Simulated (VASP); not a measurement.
# GaHBrClO: constrained RPA: how the levels kept from screening move one pair's Coulomb integrals

GaHBrClO, molecule in box, 5 atoms in the cell. PBE, constrained RPA for the effective Coulomb interaction; PAW potentials O_GW, Ga_d_GW, Cl_GW, Br_GW, H_GW (PBE set).

Room added around the molecule (Å): 8; Target states: HOMO and LUMO; Empty bands asked for: 395; Cutoff of the response function (eV): 80.

## Input

INCAR.step1:
```
SYSTEM = GaHBrClO
ENCUT = 420
PREC = Accurate
ISMEAR = -1
SIGMA = 0.02
LASPH = .True.
EDIFF = 1E-7
GGA = PE
ALGO = Normal
NELM = 150
LWAVE = .True.
LCHARG = .False.
```

INCAR.step2, as INCAR.step1 but for:
```
- NELM = 150
+ NELM = 40
+ NELMIN = 12
+ NBANDS = 412
+ LOPTICS = .True.
```

INCAR.step3:
```
SYSTEM = GaHBrClO
ENCUT = 420
PREC = Accurate
ISMEAR = -1
SIGMA = 0.02
LASPH = .True.
GGA = PE
ALGO = CRPA
NBANDS = 412
ENCUTGW = 80
PRECFOCK = Fast
LOCALIZED_BASIS = BLOCH
LWAVE = .False.
LCHARG = .False.
NTARGET_STATES = 17 18
```

INCAR.step4, as INCAR.step3 but for:
```
+ NCRPA_BANDS = 17 18
```

INCAR.step5 to INCAR.step6 change the same tag again: NCRPA_BANDS = 16 17 18 19, 14 15 16 17 18 19 20.

KPOINTS:
```
k-points
0
Gamma
  1 1 1
```

POSCAR:
```
GaHBrClO
1.0
   11.0100000000      0.0000000000      0.0000000000
    0.0000000000     11.6300000000      0.0000000000
    0.0000000000      0.0000000000     10.2600000000
O Ga Cl Br H
1 1 1 1 1
Direct
    0.5386875500      0.6088521000      0.5450487400
    0.5164169000      0.4603138400      0.5184990300
    0.6364713900      0.3441315600      0.6102924000
    0.3635286100      0.3959630300      0.3897076000
    0.4804405100      0.6558684400      0.5000584800
```

Commands (each step's output is kept before the next begins):
```
cat potpaw_PBE.64/O_GW/POTCAR potpaw_PBE.64/Ga_d_GW/POTCAR potpaw_PBE.64/Cl_GW/POTCAR potpaw_PBE.64/Br_GW/POTCAR potpaw_PBE.64/H_GW/POTCAR > POTCAR
cp INCAR.step1 INCAR
mpirun -np 4 vasp_std > vasp.out
cp INCAR.step2 INCAR
mpirun -np 4 vasp_std > vasp.out
cp INCAR.step3 INCAR
mpirun -np 4 vasp_std > vasp.out
rm WFULL*.tmp
cp INCAR.step4 INCAR
mpirun -np 4 vasp_std > vasp.out
rm WFULL*.tmp
cp INCAR.step5 INCAR
mpirun -np 4 vasp_std > vasp.out
rm WFULL*.tmp
cp INCAR.step6 INCAR
mpirun -np 4 vasp_std > vasp.out
```

## Result

- Smallest screened Coulomb mean in the table (eV): 6.17
- Largest (eV): 6.25

The same integrals with different levels kept from screening:

| Transitions left out of the screening | Number of target states | Screened Coulomb mean (eV) | Screened exchange between states (eV) | Bare exchange between states (eV) |
|---|---|---|---|---|
| nothing | 2 | 6.17 | 0.15 | 0.25 |
| HOMO and LUMO (bands 17 to 18) | 2 | 6.17 | 0.17 | 0.25 |
| HOMO-1 to LUMO+1 (bands 16 to 19) | 2 | 6.20 | 0.17 | 0.25 |
| HOMO-3 to LUMO+2 (bands 14 to 20) | 2 | 6.25 | 0.17 | 0.25 |

Target levels:

| Band | Energy (eV) | Occupation |
|---|---|---|
| 17 | -7.06 | 1.00 |
| 18 | -2.38 | 0.00 |

Limits: another level lies only 0.13 eV from the targets, so small changes of the settings can swap it in.

VASP 6.6.1 took 192 s on 4 cores (AMD EPYC 9R45 (Zen 5)), a shared host.
